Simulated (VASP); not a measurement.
These are PBEsol GGA, VASP's PBE PAW potentials (set 64) (plane waves; VASP) values and carry that method's errors. Each cell was relaxed at this level, without spin-orbit coupling.

### Question
Which of these comes out without a gap?
A) WC, P-6m2 (187)
B) BaS, Fm-3m (225)
C) B, R-3m (166)
D) CdI2, P-3m1 (164)

### Answer
A, WC, P-6m2 (187). The others have gaps of 1.32 eV (B, R-3m (166)), 2.30 eV (CdI2, P-3m1 (164)), 1.96 eV (BaS, Fm-3m (225)).
